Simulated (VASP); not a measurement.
Ba2Cr2S3 (a cell with a defect), 7 atoms in the cell. The cell holds a defect, 7 atoms: a = 4.251 Å, b = 4.793 Å, c = 9.406 Å, α = 90.05°, β = 90.07°, γ = 89.98°. The cell was built by a generator and needn't be a form met in nature.

- Program: VASP 6.6.1
- Task: single point
- Functional: PBE
- Potentials or basis: VASP PAW PBE potentials, release 64 (Ba_sv, Cr_pv, S)
- Cutoff: 520 eV
- k mesh: 4 × 4 × 2, shifted
- Occupations: fermi-dirac, width 0.1 eV
- Spin: collinear spin, typed start
- Starting moments: [0.0, 0.0, 3.0, 3.0, 0.0, 0.0, 0.0] μB
- Hubbard terms: Cr d U = 5.88 eV
- Dipole correction: no
- Further INCAR settings: ALGO = Fast; EDIFF = 1e-07; NBANDS = 44; ISYM = 0

Potentials or basis: VASP PAW PBE potentials, release 64 (Ba_sv, Cr_pv, S).

The run is started by

```sh
$ cat potpaw_PBE.64/Ba_sv/POTCAR potpaw_PBE.64/Cr_pv/POTCAR potpaw_PBE.64/S/POTCAR > POTCAR
$ mpirun -np 1 vasp_std > vasp.out
```

Hardware: 1 thread of AMD EPYC 9R45 96-Core Processor (Zen 5), with other jobs on the host.

How long does it take, and how much memory?

Run time: 4.7 min on 1 thread of AMD EPYC 9R45 96-Core Processor (Zen 5), on a shared host, peak memory 0.43 GiB. Counts: scf iterations 25, k points 16.
